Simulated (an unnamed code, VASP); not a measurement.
# ZnS (ZnS (10-10), 6 units) in two plane-wave programs, part 2 of 2

One calculation is typed for both programs; each brings its own data sets. How far apart do they land? The cell is taken from a series of runs on this material, whose earlier steps may have relaxed, scaled, displaced or heated it; both programs get it as it stands.

VASP 6.6.1 and the unnamed code.

So far: Starting point; VASP: single point, PBEsol.

## 3. The unnamed code: single point, PBEsol

Level of this step: the unnamed code beside VASP: Kohn-Sham DFT, plane waves, PBEsol (unnamed code).

The unnamed code runs on its default PAW (the set named soft_2) files.

The same cell, functional and mesh now go to the unnamed code, which takes its cutoff from its data sets.

Input file input.yaml:

```yaml
crystal:
  lattice:
    - [3.82, 0.0, 0.0]
    - [0.0, 6.26, 0.0]
    - [0.0, 0.0, 35.6438242264]
  atoms:
    - { symbol: Zn, position: [0.0, 0.0500330848, 0.2715667352] }
    - { symbol: S, position: [0.0, 0.3857524333, 0.2532760776] }
    - { symbol: Zn, position: [0.5, 0.4875053617, 0.2844912467] }
    - { symbol: S, position: [0.5, 0.8697153063, 0.2868819463] }
    - { symbol: Zn, position: [0.5, -0.0026543076, 0.3491179304] }
    - { symbol: S, position: [0.5, 0.3701503688, 0.3476563415] }
    - { symbol: Zn, position: [0.0, 0.4930462793, 0.3778359823] }
    - { symbol: S, position: [0.0, 0.8675236217, 0.378332855] }
    - { symbol: Zn, position: [0.0, -0.0037629248, 0.439540557] }
    - { symbol: S, position: [0.0, 0.3688256005, 0.4393998167] }
    - { symbol: Zn, position: [0.5, 0.4953831354, 0.4693848271] }
    - { symbol: S, position: [0.5, 0.8684820425, 0.4693435989] }
    - { symbol: Zn, position: [0.5, -0.0046168646, 0.5306151729] }
    - { symbol: S, position: [0.5, 0.3684820425, 0.5306564012] }
    - { symbol: Zn, position: [0.0, 0.4962370751, 0.560459443] }
    - { symbol: S, position: [0.0, 0.8688256003, 0.5606001834] }
    - { symbol: Zn, position: [0.0, -0.006953721, 0.6221640176] }
    - { symbol: S, position: [0.0, 0.3675236213, 0.6216671451] }
    - { symbol: Zn, position: [0.5, 0.4973456921, 0.6508820695] }
    - { symbol: S, position: [0.5, 0.8701503686, 0.6523436585] }
    - { symbol: Zn, position: [0.5, -0.0124946388, 0.7155087533] }
    - { symbol: S, position: [0.5, 0.3697153056, 0.7131180537] }
    - { symbol: Zn, position: [0.0, 0.5500330842, 0.7284332648] }
    - { symbol: S, position: [0.0, 0.8857524328, 0.7467239224] }
kpoints:
  mp_grid: { grid: [8, 4, 1] }
hamiltonian:
  xc: pbesol
scf:
  occupations: { method: fixed }
  convergence: { dr2_threshold: 1.0e-09 }
efield:
  axis: 3
  dipole_correction: true
  ramp_position: 0.97
  ramp_width: 0.06
output:
  eigenvalues: true
  write_potential: true
  write_density: true
  volumetric_format: npy
```

Command:

```bash
> dft run input.yaml --threads 8 --pin off --max-ram 32768MiB --backend cpu --events-out ev --progress --plain --runs-dir out
```

Numbers of over 12 decimals in the logs are rounded to 6 here.

Log:

```text
Engine: dft, aarch64-unknown-linux-gnu
Pseudopotentials: kind: paw
Pseudopotential: Zn, paw, valence charge 12, recommended cutoff 420 eV (normal), Zn.paw
Pseudopotential: S, paw, valence charge 6, recommended cutoff 420 eV (normal), S.paw
Functional definition: PBEsol
  exchange = pbesol_x
  correlation = pbesol_c
Crystal: 24 atoms, lattice volume = 852.358 Å³
Basis set: ecut = 420 eV, 16743 PW (Γ)
Bands: 132, of which v1, the nominal top of the filled ones, is band 108 counted from 1 (107 counted from 0)
Symmetry: 2 space group operations
k-points: 15 of 32 (time reversal used)
Non-local potential: Zn, projectors of the file, l = 0: 2, l = 1: 2, l = 2: 3, l = 3: 1
Non-local potential: S, projectors of the file, l = 0: 2, l = 1: 2, l = 2: 2
PAW form: soft (Blöchl's): semilocal exchange-correlation on the pseudo side does not see the compensation charge
PAW frozen core: Zn, regenerated for the run's functional, and the local potential with it (the file was generated under x = pbe(κ = 0.804, μ = 0.219515), c = pbe(β = 0.066725))
PAW frozen core: S, regenerated for the run's functional, and the local potential with it (the file was generated under x = pbe(κ = 0.804, μ = 0.219515), c = pbe(β = 0.066725))
PAW one-centre angular grid: Zn, 590 points (default); XC on 64 Gauss nodes
PAW one-centre angular grid: S, 110 points (default); XC on 64 Gauss nodes
Initial density: superposition of atomic densities (neutral atoms: chi_scale 0, normalization atom), corrected by the library's trained network
Initial wavefunctions: pseudopotential atomic-orbital guess
Functional: x = pbesol(κ = 0.804, μ = 0.123457), c = pbesol(β = 0.046)
SCF iter   1: F=—  HF=-50007.824794 eV  |F-HF|=—  |Δ(HF+E_count)|=         —  Δρ=4.07e-3  dr2=1.68e-1  ethr=1.77e-3  p=-0.000 e·Å  D=-4.01e-10 V/Å  ΔV_dip=0.00 eV  dr2_dipole=2.56e-8  V_vac-E_F(+/−)=5.89/5.89 eV  ⟨swp⟩=5.9  Hψ=8111  notcnv=0  defer=322
efield: sawtooth ramp at fractional position 0.9700 (set: `efield.ramp_position`, or a place that a band, a saddle search or an elastic batch's reference lends), width 0.0600; the density the first Hamiltonian is built on has a dipole p = -0.000 e·Å; the dipole correction subtracts the counter field D = -4.01e-10 V/Å, which shifts the + side's vacuum level by +0.00 eV against the − side's; the planar-averaged density in the ramp window peaks in size at 2.0e-6 e/Å³
preconditioner: auto → Resta (q_TF=auto, 2.170 Å⁻¹)  ε∞=4.1  [insulator: Δε(μ)=2.128 eV  Ē_g=10.551 eV  n_scr=162 (ndim 8)  ℏωp=18.7 eV  f_vac=0.444  ε∞_Penn≈4.1  vacuum switching on, ρ_ref=8.1e-3 e/Å³]
SCF iter   2: F=—  HF=-50007.781088 eV  |F-HF|=—  |Δ(HF+E_count)|=   4.37e-2  Δρ=1.23e-3  dr2=2.22e-2  ethr=7.77e-5  p=0.000 e·Å  D=1.30e-5 V/Å  ΔV_dip=-0.00 eV  dr2_dipole=1.43e-8  V_vac-E_F(+/−)=5.99/5.99 eV  ⟨swp⟩=2.1  Hψ=3754  notcnv=0  defer=328
density mixer auto → msr1: gapped (density of states about μ 0.01 of a free-electron gas's, 162 screened modes)
SCF iter   3: F=—  HF=-50007.777879 eV  |F-HF|=—  |Δ(HF+E_count)|=   3.21e-3  Δρ=1.07e-3  dr2=6.41e-3  ethr=1.03e-5  p=-0.000 e·Å  D=-3.87e-6 V/Å  ΔV_dip=0.00 eV  dr2_dipole=2.09e-9  V_vac-E_F(+/−)=6.01/6.01 eV  ⟨swp⟩=2.9  Hψ=3385  notcnv=0  defer=330
SCF iter   4: F=—  HF=-50007.775641 eV  |F-HF|=—  |Δ(HF+E_count)|=   2.24e-3  Δρ=2.65e-4  dr2=5.73e-4  ethr=2.97e-6  p=-0.000 e·Å  D=-2.19e-6 V/Å  ΔV_dip=0.00 eV  dr2_dipole=6.44e-10  V_vac-E_F(+/−)=6.03/6.03 eV  ⟨swp⟩=2.0  Hψ=3195  notcnv=0  defer=330
SCF iter   5: F=—  HF=-50007.775824 eV  |F-HF|=—  |Δ(HF+E_count)|=   1.83e-4  Δρ=5.60e-5  dr2=2.34e-5  ethr=2.65e-7  p=0.000 e·Å  D=7.46e-6 V/Å  ΔV_dip=-0.00 eV  dr2_dipole=5.45e-9  V_vac-E_F(+/−)=6.04/6.04 eV  ⟨swp⟩=2.1  Hψ=3171  notcnv=0  defer=327
SCF iter   6: F=—  HF=-50007.775855 eV  |F-HF|=—  |Δ(HF+E_count)|=   3.10e-5  Δρ=4.71e-5  dr2=1.27e-5  ethr=1.08e-8  p=-0.000 e·Å  D=-7.34e-6 V/Å  ΔV_dip=0.00 eV  dr2_dipole=6.49e-9  V_vac-E_F(+/−)=6.04/6.04 eV  ⟨swp⟩=2.0  Hψ=3345  notcnv=0  defer=308
SCF iter   7: F=—  HF=-50007.775615 eV  |F-HF|=—  |Δ(HF+E_count)|=   2.40e-4  Δρ=1.56e-5  dr2=1.47e-6  ethr=5.86e-9  p=-0.000 e·Å  D=-1.15e-6 V/Å  ΔV_dip=0.00 eV  dr2_dipole=2.21e-10  V_vac-E_F(+/−)=6.04/6.04 eV  ⟨swp⟩=2.0  Hψ=3382  notcnv=0  defer=287
SCF iter   8: F=—  HF=-50007.775615 eV  |F-HF|=—  |Δ(HF+E_count)|=   2.37e-7  Δρ=3.32e-6  dr2=1.12e-7  ethr=6.82e-10  p=0.000 e·Å  D=8.06e-7 V/Å  ΔV_dip=-0.00 eV  dr2_dipole=4.18e-11  V_vac-E_F(+/−)=6.04/6.04 eV  ⟨swp⟩=2.0  Hψ=3164  notcnv=0  defer=286
SCF iter   9: F=—  HF=-50007.775615 eV  |F-HF|=—  |Δ(HF+E_count)|=   1.91e-7  Δρ=1.35e-6  dr2=1.67e-8  ethr=5.20e-11  p=-0.000 e·Å  D=-5.86e-7 V/Å  ΔV_dip=0.00 eV  dr2_dipole=7.23e-11  V_vac-E_F(+/−)=6.04/6.04 eV  ⟨swp⟩=2.0  Hψ=3333  notcnv=0  defer=286
[...]
SCF iter  11: F=-50007.775615 eV  HF=-50007.775615 eV  |F-HF|=1.54e-9  |Δ(HF+E_count)|=  4.95e-10  Δρ=3.97e-7  dr2=8.34e-10  ethr=1.00e-12  p=0.000 e·Å  D=2.06e-7 V/Å  ΔV_dip=-0.00 eV  dr2_dipole=1.27e-16  V_vac-E_F(+/−)=6.04/6.04 eV  ⟨swp⟩=20.5  Hψ=12309  notcnv=0
SCF 1 converged in 11 iterations: F = -50007.775615 eV  dr2 = 8.34e-10
  greatest PAW one-centre occupation: 0.985 electrons in one spin orbital (limit 2), on the Zn atom at site 0 (counted from 0), in its partial waves of l = 2
WARN: The output density's exchange-correlation potential varies sharply where the density is thin. Do not read a vacuum level from v_tot or v_xc, or from such a field of the output density. On a cell that repeats whose density bears no net charge and no dipole along the vacuum's axis use v_es (v_loc + v_h of the components); under efield.dipole_correction with no amplitude use v_es + v_field, which holds any externa [...]
SCF converged after 11 iterations
Free energy (F): -50007.775615 eV
Harris-Foulkes:  -50007.775615 eV  (|F-HF|=1.54e-9)
Internal energy: -50007.775615 eV  (E = F + TS)
E sigma→0 (E₀):  -50007.775615 eV
Fermi energy:    0.498790 eV
Dipole field:    D = 0.000000 V/Å  (p = 0.000001 e·Å, saw-weighted, corrected)
Work function:   Φ+ = 6.0426 eV   Φ− = 6.0426 eV
Levels:          The Fermi level and band energies are counted from a zero that moves with the ramp; work functions are not
--- Per-component energies (eV) ---
  E_band       = -1099.814700
  E_kinetic    = 2857.243783
  E_local      = -249053.162938  (includes V_loc(G=0)·N_el)
  E_nonlocal   = 7727.275245
  E_hartree    = 121929.985483
  E_xc         = -2781.509098
  E_vxc        = -1678.436778  (∫ρ·V_xc dr)
  E_paw        = -28500.987927  (= ΣΔE_a)
  E_vpaw       = -4812.701866  (= ΣTr[D̂ρ^β])
  E_aug_tail   = -0.004356  (compensation charges beyond the density's cutoff)
  E_efield     = 0.000000  (sawtooth field / dipole correction)
  E_vefield    = 0.000000  (∫n·V_field dr)
  E_ewald      = 97803.072542
  E_core_change = 10.311651  (= ΣΔE_core)
  E_smearing   = -0.000000  (= −TS)
  E_closure    = -0.000000  (closes the sum)
  Σ components = -50007.775615   (vs F -50007.775615, Δ=0.00e0)
--- Band table (eV; the first three rows and the last of 15) ---
  k-point 0: bands = [... 104 lower, 0.2973, 0.3205, 0.4575, 0.4988, 2.6724, 3.0427, 3.5622, 3.7438, ... 20 higher]
  k-point 1: bands = [... 104 lower, 0.1190, 0.2356, 0.2804, 0.3352, 3.4505, 3.5312, 3.7253, 3.7675, ... 20 higher]
  k-point 2: bands = [... 104 lower, 0.0489, 0.0489, 0.1377, 0.1378, 3.6916, 3.6916, 3.9543, 3.9543, ... 20 higher]
  k-point 14: bands = [... 104 lower, -0.9655, -0.9655, -0.6091, -0.6091, 3.7724, 3.7724, 4.0581, 4.0581, ... 20 higher]
```

Run time: 42 s. Hardware: 8 threads of Arm Neoverse V2, shared host; peak memory 4.7 GiB.

## 4. Comparison

Known differences besides the potentials themselves: fixed occupations in the unnamed code, narrow Gaussian smearing in VASP; the cutoff is 420 eV in the unnamed code and 400 eV in VASP; the unnamed code makes its cores anew for this functional, VASP keeps those of its PBE data sets. Total energies have different zeros and are not compared.

The two programs side by side:

| quantity | unnamed code | VASP | difference |
| --- | --- | --- | --- |
| gap on the k mesh (eV) | 2.174 | 2.179 | -0.005 |

A gap on the mesh is an upper bound, since the band edges may lie between its points. Where the cell holds vacuum, a pressure given here is an average over it and none of the material.

## 5. What came out

```yaml
difference_in_gap_on_the_k_mesh_single_point_pbesol: -0.0054 eV
```

**Reading.** The difference in gap on the k mesh is -0.0054 eV (single point, PBEsol), within the 0.08 eV picked in this series as the mark of a large difference. VASP runs on this material, other cells and data sets included, that failed, so that no pair exists: relaxation of the atoms, PBEsol (timeout). How closely two codes agree says nothing of how well the functional describes the real material.

[Lines on the potential files, build, host, timing and source positions are cut from VASP's logs without a mark.]

[Logs are printed without paths, hosts, clocks, repeated set-up lines and the standing remarks that a program may print on its own settings, such as how far it seeks lower states.]

[Hosts, paths, dates, database ids (printed as entryN), source tags and the programs' standing remarks are cut or masked in the printed files.]

[VASP runs that did not converge can be left out without a line of their own.]
